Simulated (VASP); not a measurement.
These are PBEsol GGA, VASP's PBE PAW potentials (set 64) (plane waves; VASP 6.6.1) values and carry that method's errors. For the first row: Settings: 400 eV cut-off, 12×12×9 Γ-centred mesh, tetrahedra with Blöchl corrections, potentials Ga_d Bi_d.

```csv
system,energy (eV/atom)
"GaBi (relaxed from the CuAu structure, space group P4/mmm)",-3.7279
Ga (alpha),-3.3489
Bi (a7),-4.3033
```

The references are the elements' solids at the same level; no temperature or zero-point terms are added.    Spin-orbit coupling is left out, which shifts such energies by up to tenths of an eV for the heavy elements here.

**Question.** What is the formation energy per atom of GaBi?

**Answer.** The references average (1×(-3.3489) + 1×(-4.3033))/2 = -3.8261 eV, so the formation energy is -3.7279 − (-3.8261) = 0.098 eV/atom.
